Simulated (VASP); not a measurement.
Consider the following.

```
CELL_PARAMETERS angstrom
      0.00000     3.15897     3.15897
      3.15897     0.00000     3.15897
      3.15897     3.15897     0.00000
ATOMIC_POSITIONS crystal
  Ti 0.25000 0.25000 0.25000
  Ti 0.75000 0.75000 0.75000
  Ti 0.50000 0.50000 0.50000
  Os 0.00000 0.00000 0.00000
```

All values below come from PBEsol GGA, VASP's PBE PAW potentials (set 64) (plane waves; VASP). Run with 300 eV cut-off, 8×8×8 Γ-centred mesh, Gaussian smearing of 0.27 eV, potentials Ti_sv Os.

At this cut-off the stress carries a Pulay error, which pulls relaxed volumes low. The run has a spin-polarised start. Unless said otherwise, spin-orbit coupling is left out, though it shifts the bands of the heavy elements here.

**Question.** Predict the cell moment, energy per atom (σ→0), pressure, band gap (on the k-mesh) with the smallest direct gap where there is one.

**Answer.** 
```json
{
 "band gap (on the k-mesh)": "none (metal, semimetal or under 0.01 eV)",
 "cell_moment": "1.09 μB",
 "energy per atom (σ→0)": "-9.630 eV/atom",
 "pressure": "-7.54 GPa"
}
```

**Question.** Give the moment on each site (PAW-sphere projection).

**Answer.** 
| site | moment (μB) |
|---|---|
| Ti1 | 0.18 |
| Ti2 | 0.18 |
| Ti3 | 0.51 |
| Os4 | -0.06 |

Total energies compare only between runs with the same potentials, cut-off and functional.

The structure comes from a computed database's Ti3Os entry (Fm-3m); how it stands against other phases isn't given here. The cell was not relaxed at this level.
